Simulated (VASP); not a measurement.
A convergence study with VASP on FeO (rock salt, AFM-II order): one setting is varied, all else stays as given below, so the limit is that of these other settings. Each run relaxes cell and ions from the cell shown. The basis is that of the starting cell, so low cut-offs carry a Pulay error.

```yaml
crystal:
  lattice:
    - [4.33000, 2.16500, 2.16500]
    - [2.16500, 4.33000, 2.16500]
    - [2.16500, 2.16500, 4.33000]
  atoms:
    - { symbol: Fe, position: [0.00000, 0.00000, 0.00000], spin: 4.0 }
    - { symbol: Fe, position: [0.50000, 0.50000, 0.50000], spin: -4.0 }
    - { symbol: O, position: [0.25000, 0.25000, 0.25000] }
    - { symbol: O, position: [0.75000, 0.75000, 0.75000] }
```

Method: PBE GGA, VASP's PBE PAW potentials (set 64) (plane waves; VASP 6.6.1). The tightest run used: 650 eV cut-off, 7×7×7 Γ-centred mesh, Gaussian smearing of 0.050 eV, potentials Fe O.

Question: The settings run are ENCUT = 250; ENCUT = 300; ENCUT = 350; ENCUT = 400; ENCUT = 450; ENCUT = 500; ENCUT = 550; ENCUT = 600; ENCUT = 650. From which on does the relaxed volume stay within 0.05 Å³/atom of the tightest run?

Answer: From ENCUT = 450 on: it is off by 0.030 there and by no more than 0.05 in any finer run, while ENCUT = 400 is off by 0.153.
```
setting      relaxed volume (Å³/atom)  E (eV/atom)  plane waves  difference judged (Å³/atom)
-----------  ------------------------  -----------  -----------  ---------------------------
ENCUT = 250                     8.097      -8.2460          372                        1.605
ENCUT = 300                     8.806      -7.7267          501                        0.896
ENCUT = 350                     9.278      -7.5459          615                        0.424
ENCUT = 400                     9.549      -7.4978          749                        0.153
ENCUT = 450                     9.672      -7.4882          893                        0.030
ENCUT = 500                     9.705      -7.4891         1053                        0.003
ENCUT = 550                     9.702      -7.4912         1204                        0.000
ENCUT = 600                     9.699      -7.4924         1368                        0.003
ENCUT = 650                     9.702      -7.4927         1544                        0.000
```

Left out are rungs that failed or repeat a setting and relaxations that didn't move; long series are thinned to 24 rows.

The compound is FeO in the rock salt, AFM-II order structure. The spin order is the one that the start imposed; others were not tried in this run.
